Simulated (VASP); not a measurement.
```
CELL_PARAMETERS angstrom
      2.96405     0.00000     0.00000
     -1.48202     2.56694     0.00000
      0.00000     0.00000     5.57124
ATOMIC_POSITIONS crystal
  N  0.00000 0.00000 0.00000
  N  0.00000 0.00000 0.50000
  Nb 0.33333 0.66667 0.25000
  Nb 0.66667 0.33333 0.75000
```

All values below come from SCAN meta-GGA, VASP's PBE PAW potentials (set 64) (plane waves; VASP). Numerical set-up: 520 eV cut-off, 13×13×6 Γ-centred mesh, tetrahedra with Blöchl corrections, potentials N Nb_sv.

The cores are frozen, which limits the accuracy of field gradients.

Problem. Give the principal components of the electric field gradient (V/Å²) and the asymmetry η at each nucleus.

Solution. 
```json
[
 {"atom": "N1", "Vxx": "4.1", "Vyy": "4.1", "Vzz": "-8.1", "η": "0.00"},
 {"atom": "N2", "Vxx": "4.1", "Vyy": "4.1", "Vzz": "-8.1", "η": "0.00"},
 {"atom": "Nb3", "Vxx": "-14.1", "Vyy": "-14.1", "Vzz": "28.2", "η": "0.00"},
 {"atom": "Nb4", "Vxx": "-14.1", "Vyy": "-14.1", "Vzz": "28.2", "η": "0.00"}
]
```

The structure comes from a measured NbN entry (P6_3/mmc) of the Crystallography Open Database, whose conditions weren't checked. It was relaxed first.
